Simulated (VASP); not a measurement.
OSZICAR of a VASP run on HfS2:

### OSZICAR
```
       N       E                     dE             d eps       ncg     rms          rms(c)
DAV:   1    -0.171801311017E+02   -0.17180E+02   -0.26634E-02   822   0.527E-01    0.217E-01
DAV:   2    -0.171727523624E+02    0.73787E-02   -0.26200E+00   759   0.354E-01    0.107E-01
DAV:   3    -0.171728726828E+02   -0.12032E-03   -0.43346E-04   794   0.953E-02    0.690E-02
DAV:   4    -0.171731325660E+02   -0.25988E-03   -0.16833E-04   766   0.564E-02    0.475E-02
DAV:   5    -0.171734376704E+02   -0.30510E-03   -0.71930E-05   815   0.388E-02    0.235E-02
DAV:   6    -0.171735885230E+02   -0.15085E-03   -0.33501E-05   766   0.339E-02    0.184E-02
DAV:   7    -0.171736961990E+02   -0.10768E-03   -0.87258E-06   778   0.180E-02    0.179E-02
DAV:   8    -0.171738423208E+02   -0.14612E-03   -0.70450E-06   766   0.105E-02    0.123E-02
DAV:   9    -0.171738419083E+02    0.41247E-06   -0.15277E-07   642   0.251E-03
   1 F= -.17173842E+02 E0= -.17173842E+02  d E =-.749151E-13
```

Which electronic solver shows in the log?

It is blocked Davidson (ALGO = Normal, or the opening steps of other solvers). The INCAR had ALGO = Normal.

Can the final energy be trusted as converged?

The run converged. It stopped with EDIFF = 1E-6, NELM = 100 (optB88-vdW, plane waves, VASP's PBE PAW potentials (set 64)).

The cell is a sheet with vacuum, built from HfS2 (1T layered).
